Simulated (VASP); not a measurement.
# GdCd2: structure and properties in VASP, part 3 of 11

What structure does GdCd2 take at this level, and what are its properties? The start is a computed cell from the Materials Project.

VASP 6.6.1, plane waves and PAW; the level of theory is named at each step.

Still holding for the runs below: The k-mesh is coarse for a metal.

So far, moment of the cell, from the last line of the log (μB): step 2 (magnetic order: ferromagnetic) 7.59.

## Step 4: Magnetic order: antiferromagnetic, q = (1/2, 1/2, 1/2)

Level of this step: PBEsol, DFT+U (Gd f 5 eV), spin-polarised from an antiferromagnetic start; plane waves and PAW (Gd, Cd) (VASP).

Next, a pattern with opposite moments, which needs a doubled cell; q is given in the reciprocal vectors of the primitive cell.

Contents of INCAR:

```
SYSTEM = GdCd2
PREC = Accurate
ENCUT = 450
EDIFF = 1E-06
NELM = 150
ISMEAR = 1
SIGMA = 0.2
LREAL = .FALSE.
ALGO = Normal
GGA = PS
NBANDS = 55
ISPIN = 2
MAGMOM = 7 -7 0 0 0 0
LDAU = .TRUE.
LDAUTYPE = 2
LDAUL = 3 -1
LDAUU = 5 0
LDAUJ = 0 0
LDAUPRINT = 1
LASPH = .TRUE.
LMAXMIX = 6
AMIX = 0.2
BMIX = 1E-04
AMIX_MAG = 0.8
BMIX_MAG = 1E-04
LORBIT = 11
LWAVE = .FALSE.
LCHARG = .FALSE.
KPAR = 8
ISIF = 2
```

Contents of POSCAR:

```
GdCd2
1.0
    2.4823198024      4.2995040184      0.0000000000
    4.9646396048      0.0000000000      3.4808024000
    4.9646396048      0.0000000000     -3.4808024000
Gd Cd
2 4
Direct
    0.0000000000      0.0000000000      0.0000000000
    0.0000000000      0.5000000000      0.5000000000
    0.3333333300      0.4166666700      0.9166666700
    0.3333333300      0.9166666700      0.4166666700
    0.6666666700      0.0833333300      0.5833333300
    0.6666666700      0.5833333300      0.0833333300
```

Contents of KPOINTS:

```
Automatic mesh
0
Gamma
5 5 5
0 0 0
```

Potentials, in the order of the species: Gd and Cd (PBE family, release 64).

Command:

```console
$ mpirun -np 8 vasp_std
```

Log:

```text
[... set-up lines as in an earlier step ...]
 entering main loop
       N       E                     dE             d eps       ncg     rms          rms(c)
DAV:   1     0.743263512172E+03    0.74326E+03   -0.30980E+04  9364   0.670E+03
DAV:   2     0.129693859483E+03   -0.61357E+03   -0.55329E+03  9926   0.841E+02
DAV:   3    -0.349526316533E+01   -0.13319E+03   -0.12774E+03  8968   0.262E+02
DAV:   4    -0.183965797056E+02   -0.14901E+02   -0.14724E+02 10993   0.713E+01
DAV:   5    -0.205051564538E+02   -0.21086E+01   -0.21001E+01 11328   0.260E+01    0.566E+01
DAV:   6    -0.297547583269E+02   -0.92496E+01   -0.88900E+00  9288   0.664E+01    0.459E+01
DAV:   7    -0.303132361669E+02   -0.55848E+00   -0.21611E+00 11176   0.161E+01    0.430E+01
DAV:   8    -0.303311393814E+02   -0.17903E-01   -0.71625E-01 10757   0.616E+00    0.254E+01
DAV:   9    -0.303429145501E+02   -0.11775E-01   -0.11109E-01 10672   0.637E+00    0.240E+01
DAV:  10    -0.303462610391E+02   -0.33465E-02   -0.98712E-02 11481   0.382E+00    0.423E+00
DAV:  11    -0.303466399489E+02   -0.37891E-03   -0.15633E-02 10656   0.648E-01    0.213E+00
DAV:  12    -0.303466599171E+02   -0.19968E-04   -0.14029E-03 11734   0.634E-01    0.232E+00
DAV:  13    -0.303459403161E+02    0.71960E-03   -0.18722E-03 10578   0.112E+00    0.141E+00
DAV:  14    -0.303459188099E+02    0.21506E-04   -0.74540E-04 11810   0.353E-01    0.129E+00
DAV:  15    -0.303459002490E+02    0.18561E-04   -0.49782E-04  9579   0.154E-01    0.173E-01
DAV:  16    -0.303459058207E+02   -0.55718E-05   -0.13775E-04 11818   0.135E-01    0.177E-01
DAV:  17    -0.303459061655E+02   -0.34475E-06   -0.10683E-05  9442   0.130E-02    0.169E-01
DAV:  18    -0.303459059770E+02    0.18854E-06   -0.39926E-07  5242   0.755E-03
   1 F= -.30345906E+02 E0= -.30345829E+02  d E =-.232022E-03  mag=     0.0000
```

The job ended after 1.9 min (8 MPI ranks of Intel Xeon Platinum 8259CL at 2.50GHz (Skylake/Cascade Lake), shared host; peak memory 3.8 GiB).

OUTCAR, selected parts (step 4):

```text
  LATTYP: Found a body centered orthorhombic cell.
 ALAT       =     4.9646396048
 B/A-ratio  =     1.4022376958
 C/A-ratio  =     1.7320508076

 Subroutine GETGRP returns: Found  8 space group operations
 (whereof  8 operations were pure point group operations)

The static configuration has the point symmetry D_2h.

 Found     27 irreducible k-points:

   k-points           NKPTS =     27   k-points in BZ     NKDIM =     27   number of bands    NBANDS=     55

   dimension x,y,z NGX =    36 NGY =   42 NGZ =   42
   dimension x,y,z NGXF=    72 NGYF=   84 NGZF=   84

   ENCUT  =  450.0 eV  33.07 Ry    5.75 a.u.   8.59 10.49 10.49*2*pi/ulx,y,z

   NELECT =      84.0000    total number of electrons

atom =   1  type =  1  l = 3

 onsite density matrix

spin component  1

  0.9898  0.0000  0.0000  0.0000 -0.0000 -0.0000  0.0000
  0.0000  0.9902 -0.0000 -0.0000  0.0000 -0.0000  0.0000
  0.0000 -0.0000  0.9900  0.0000  0.0000 -0.0000  0.0000
  0.0000 -0.0000  0.0000  0.9895 -0.0000  0.0000  0.0000
 -0.0000  0.0000  0.0000 -0.0000  0.9900 -0.0000  0.0000
 -0.0000 -0.0000 -0.0000  0.0000 -0.0000  0.9902  0.0000
  0.0000  0.0000  0.0000  0.0000  0.0000  0.0000  0.9904

spin component  2

  0.0013  0.0000  0.0000 -0.0000 -0.0000 -0.0000 -0.0000
  0.0000  0.0032 -0.0000 -0.0001  0.0000  0.0000 -0.0000
  0.0000 -0.0000  0.0028  0.0000 -0.0000 -0.0000 -0.0000
 -0.0000 -0.0001  0.0000  0.0013  0.0000  0.0000 -0.0000
 -0.0000  0.0000 -0.0000  0.0000  0.0028 -0.0000 -0.0000
 -0.0000  0.0000 -0.0000  0.0000 -0.0000  0.0032 -0.0000
 -0.0000 -0.0000 -0.0000 -0.0000 -0.0000 -0.0000  0.0021

 occupancies and eigenvectors

  o =  0.0013  v =  0.0000  0.0000  0.0000  0.0000  0.0000  0.0000  0.0000  0.9998 -0.0000 -0.0108 -0.0000  0.0186  0.0000 -0.0000      0.0000  0.0000  0.0000  0.0000  0.0000  0.0000  0.0000  0.0000  0.0000  0.0000  0.0000  0.0000  0.0000  0.0000
  o =  0.0013  v =  0.0000  0.0000  0.0000  0.0000  0.0000  0.0000  0.0000  0.0000  0.0373 -0.0000  0.9991 -0.0000 -0.0215  0.0000      0.0000  0.0000  0.0000  0.0000  0.0000  0.0000  0.0000  0.0000  0.0000  0.0000  0.0000  0.0000  0.0000  0.0000
  o =  0.0021  v =  0.0000  0.0000  0.0000  0.0000  0.0000  0.0000  0.0000 -0.0000 -0.0000 -0.0249  0.0000 -0.0144 -0.0000 -0.9996      0.0000  0.0000  0.0000  0.0000  0.0000  0.0000  0.0000  0.0000  0.0000  0.0000  0.0000  0.0000  0.0000  0.0000
  o =  0.0028  v =  0.0000  0.0000  0.0000  0.0000  0.0000  0.0000  0.0000  0.0000 -0.0000 -0.8657 -0.0000 -0.4998 -0.0000  0.0287      0.0000  0.0000  0.0000  0.0000  0.0000  0.0000  0.0000  0.0000  0.0000  0.0000  0.0000  0.0000  0.0000  0.0000
  o =  0.0028  v =  0.0000  0.0000  0.0000  0.0000  0.0000  0.0000  0.0000 -0.0215 -0.0000 -0.4999  0.0000  0.8658  0.0000  0.0000      0.0000  0.0000  0.0000  0.0000  0.0000  0.0000  0.0000  0.0000  0.0000  0.0000  0.0000  0.0000  0.0000  0.0000
  o =  0.0032  v =  0.0000  0.0000  0.0000  0.0000  0.0000  0.0000  0.0000 -0.0000 -0.8652  0.0000  0.0431 -0.0000  0.4995 -0.0000      0.0000  0.0000  0.0000  0.0000  0.0000  0.0000  0.0000  0.0000  0.0000  0.0000  0.0000  0.0000  0.0000  0.0000
  o =  0.0032  v =  0.0000  0.0000  0.0000  0.0000  0.0000  0.0000  0.0000  0.0000 -0.5000  0.0000 -0.0000  0.0000 -0.8660  0.0000      0.0000  0.0000  0.0000  0.0000  0.0000  0.0000  0.0000  0.0000  0.0000  0.0000  0.0000  0.0000  0.0000  0.0000
  o =  0.9895  v =  0.0000 -0.0087 -0.0000 -0.9999 -0.0000  0.0050  0.0000  0.0000  0.0000  0.0000  0.0000  0.0000  0.0000  0.0000      0.0000  0.0000  0.0000  0.0000  0.0000  0.0000  0.0000  0.0000  0.0000  0.0000  0.0000  0.0000  0.0000  0.0000
  o =  0.9898  v =  0.9987 -0.0000 -0.0252  0.0000  0.0436 -0.0000  0.0000  0.0000  0.0000  0.0000  0.0000  0.0000  0.0000  0.0000      0.0000  0.0000  0.0000  0.0000  0.0000  0.0000  0.0000  0.0000  0.0000  0.0000  0.0000  0.0000  0.0000  0.0000
  o =  0.9900  v = -0.0503 -0.0000 -0.4994  0.0000  0.8649 -0.0000 -0.0000  0.0000  0.0000  0.0000  0.0000  0.0000  0.0000  0.0000      0.0000  0.0000  0.0000  0.0000  0.0000  0.0000  0.0000  0.0000  0.0000  0.0000  0.0000  0.0000  0.0000  0.0000
  o =  0.9900  v = -0.0000 -0.0000 -0.8606  0.0000 -0.4968 -0.0000  0.1121  0.0000  0.0000  0.0000  0.0000  0.0000  0.0000  0.0000      0.0000  0.0000  0.0000  0.0000  0.0000  0.0000  0.0000  0.0000  0.0000  0.0000  0.0000  0.0000  0.0000  0.0000
  o =  0.9902  v = -0.0000  0.5000 -0.0000  0.0000  0.0000  0.8660  0.0000  0.0000  0.0000  0.0000  0.0000  0.0000  0.0000  0.0000      0.0000  0.0000  0.0000  0.0000  0.0000  0.0000  0.0000  0.0000  0.0000  0.0000  0.0000  0.0000  0.0000  0.0000
  o =  0.9902  v = -0.0000  0.8660 -0.0000 -0.0101  0.0000 -0.5000  0.0000  0.0000  0.0000  0.0000  0.0000  0.0000  0.0000  0.0000      0.0000  0.0000  0.0000  0.0000  0.0000  0.0000  0.0000  0.0000  0.0000  0.0000  0.0000  0.0000  0.0000  0.0000
  o =  0.9904  v = -0.0000  0.0000 -0.0971 -0.0000 -0.0561 -0.0000 -0.9937  0.0000  0.0000  0.0000  0.0000  0.0000  0.0000  0.0000      0.0000  0.0000  0.0000  0.0000  0.0000  0.0000  0.0000  0.0000  0.0000  0.0000  0.0000  0.0000  0.0000  0.0000

atom =   2  type =  1  l = 3

 onsite density matrix

spin component  1

  0.0013  0.0000  0.0000 -0.0000 -0.0000 -0.0000 -0.0000
  0.0000  0.0032  0.0000 -0.0001 -0.0000  0.0000  0.0000
  0.0000  0.0000  0.0028  0.0000 -0.0000 -0.0000 -0.0000
[...]
o =  0.9895  v =  0.0000  0.0000  0.0000  0.0000  0.0000  0.0000  0.0000  0.0000  0.0087 -0.0000  0.9999 -0.0000 -0.0050  0.0000      0.0000  0.0000  0.0000  0.0000  0.0000  0.0000  0.0000  0.0000  0.0000  0.0000  0.0000  0.0000  0.0000  0.0000
  o =  0.9898  v =  0.0000  0.0000  0.0000  0.0000  0.0000  0.0000  0.0000  0.9987  0.0000 -0.0252 -0.0000  0.0436  0.0000  0.0000      0.0000  0.0000  0.0000  0.0000  0.0000  0.0000  0.0000  0.0000  0.0000  0.0000  0.0000  0.0000  0.0000  0.0000
  o =  0.9900  v =  0.0000  0.0000  0.0000  0.0000  0.0000  0.0000  0.0000 -0.0503  0.0000 -0.4994 -0.0000  0.8649  0.0000 -0.0000      0.0000  0.0000  0.0000  0.0000  0.0000  0.0000  0.0000  0.0000  0.0000  0.0000  0.0000  0.0000  0.0000  0.0000
  o =  0.9900  v =  0.0000  0.0000  0.0000  0.0000  0.0000  0.0000  0.0000 -0.0000 -0.0000 -0.8606 -0.0000 -0.4968  0.0000  0.1121      0.0000  0.0000  0.0000  0.0000  0.0000  0.0000  0.0000  0.0000  0.0000  0.0000  0.0000  0.0000  0.0000  0.0000
  o =  0.9902  v =  0.0000  0.0000  0.0000  0.0000  0.0000  0.0000  0.0000 -0.0000 -0.5000 -0.0000 -0.0000  0.0000 -0.8660  0.0000      0.0000  0.0000  0.0000  0.0000  0.0000  0.0000  0.0000  0.0000  0.0000  0.0000  0.0000  0.0000  0.0000  0.0000
  o =  0.9902  v =  0.0000  0.0000  0.0000  0.0000  0.0000  0.0000  0.0000 -0.0000 -0.8660 -0.0000  0.0101  0.0000  0.5000  0.0000      0.0000  0.0000  0.0000  0.0000  0.0000  0.0000  0.0000  0.0000  0.0000  0.0000  0.0000  0.0000  0.0000  0.0000
  o =  0.9904  v =  0.0000  0.0000  0.0000  0.0000  0.0000  0.0000  0.0000  0.0000  0.0000  0.0971 -0.0000  0.0561 -0.0000  0.9937      0.0000  0.0000  0.0000  0.0000  0.0000  0.0000  0.0000  0.0000  0.0000  0.0000  0.0000  0.0000  0.0000  0.0000

 E-fermi :   2.7941

 spin component 1
 k-point     1 :       0.0000    0.0000    0.0000
  band No.  band energies     occupation
    ...
     40       1.6984      1.00000
     41       1.8225      1.00000
     42       2.0418      1.00000
     43       2.1650      1.00004
     44       2.5654      1.03432
     45       3.8887     -0.00000
     46       5.1127     -0.00000
     47       5.1144     -0.00000
     48       5.1495     -0.00000
     49       5.1583     -0.00000
    ...

 k-point     2 :       0.2000    0.0000    0.0000
  band No.  band energies     occupation
    ...
     40       1.6114      1.00000
     41       1.9670      1.00000
     42       2.4447      1.01655
     43       2.4900      1.02674
     44       2.5499      1.03546
     45       4.8929     -0.00000
     46       5.0575     -0.00000
     47       5.0598     -0.00000
     48       5.1149     -0.00000
     49       5.1298     -0.00000
    ...

 k-point     3 :       0.4000    0.0000    0.0000
  band No.  band energies     occupation
    ...
     40       1.7531      1.00000
     41       2.0380      1.00000
     42       2.1125      1.00001
     43       2.2091      1.00014
     44       2.4696      1.02204
     45       4.4036     -0.00000
     46       4.8445     -0.00000
     47       5.1289     -0.00000
     48       5.1486     -0.00000
     49       5.1542     -0.00000
    ...

 k-point     4 :       0.0000    0.2000    0.0000
  band No.  band energies     occupation
    ...
     39       1.5117      1.00000
     40       1.7611      1.00000
     41       2.0103      1.00000
     42       2.1613      1.00004
     43       2.7465      0.69531
     44       3.0182     -0.03354
     45       4.4371     -0.00000
     46       4.9668     -0.00000
     47       4.9884     -0.00000
     48       5.0683     -0.00000
    ...

  Total       -2.5784630     -2.3930926     -2.0337319      0.1605355      0.0000000      0.0000000
  in kB      -27.8007195    -25.8020754    -21.9274854      1.7308766      0.0000000      0.0000000
  external PRESSURE =     -25.1767601 kB  Pullay stress =       0.0000000 kB

  energy-cutoff  :      450.00
  volume of cell :      148.60
      direct lattice vectors                 reciprocal lattice vectors
     2.482319802  4.299504018  0.000000000     0.000000000  0.232584967  0.000000000
     4.964639605  0.000000000  3.480802400     0.100712245 -0.058146242  0.143645040
     4.964639605  0.000000000 -3.480802400     0.100712245 -0.058146242 -0.143645040

 POSITION                                       TOTAL-FORCE (eV/Angst)
 -----------------------------------------------------------------------------------
      0.00000      0.00000      0.00000        -0.000000      0.000000     -0.000000
      4.96464      0.00000      0.00000        -0.000000      0.000000      0.000000
      7.44696      1.43317     -1.74040         0.020017     -0.011557     -0.000000
      7.44696      1.43317      1.74040         0.020017     -0.011557     -0.000000
      4.96464      2.86634     -1.74040        -0.020017      0.011557     -0.000000
      4.96464      2.86634      1.74040        -0.020017      0.011557     -0.000000
 -----------------------------------------------------------------------------------
    total drift:                                0.000000      0.000000     -0.000000

  FREE ENERGIE OF THE ION-ELECTRON SYSTEM (eV)
  ---------------------------------------------------
  free  energy   TOTEN  =       -30.3459059770 eV

  energy  without entropy=      -30.3456739554  energy(sigma->0) =      -30.34582864

 total charge
# of ion       s       p       d       f       tot
--------------------------------------------------
    1        2.040   5.578   0.552   6.941  15.111
    2        2.040   5.578   0.552   6.941  15.111
    3        0.561   0.372   9.438   0.000  10.371
    4        0.561   0.372   9.438   0.000  10.371
    5        0.561   0.372   9.438   0.000  10.371
    6        0.561   0.372   9.438   0.000  10.371
--------------------------------------------------
tot          6.324  12.645  38.856  13.882  71.706

 magnetization (x)
# of ion       s       p       d       f       tot
--------------------------------------------------
    1        0.002  -0.074   0.139   6.909   6.976
    2       -0.002   0.074  -0.139  -6.909  -6.976
    3        0.000   0.000   0.000   0.000   0.000
    4        0.000   0.000   0.000   0.000   0.000
    5        0.000   0.000   0.000   0.000   0.000
    6        0.000   0.000   0.000   0.000   0.000
--------------------------------------------------
tot          0.000   0.000   0.000   0.000   0.000

[... 6 further parts left out ...]
```

Numbers from this step:

```
SCF cycles              : 18
irreducible k-points    : 27
symmetry operations     : 8
free energy (TOTEN)     : -30.35 eV
energy at zero smearing : -30.35 eV
Fermi energy            : 2.794 eV
pressure                : -2.518 GPa
```

The energy lies +7.4 meV an atom from the first pattern. The run ends antiferromagnetic with a largest moment of 6.98 μB, and the mesh shows no gap.

[end of part 3 of 11]

[Lines on the potential files, build, host, timing and source positions are cut from VASP's logs without a mark.]

[Logs are printed without paths, hosts, clocks, repeated set-up lines and the standing remarks that a program may print on its own settings, such as how far it seeks lower states.]

[Hosts, paths, dates, database ids (printed as entryN), source tags and the programs' standing remarks are cut or masked in the printed files.]

[A measured line is paired with the nearest computed mode of its activity, which favours agreement.]

[In band tables of VASP the shares of atoms and orbitals are scaled to a sum of 1 inside the atoms' spheres.]
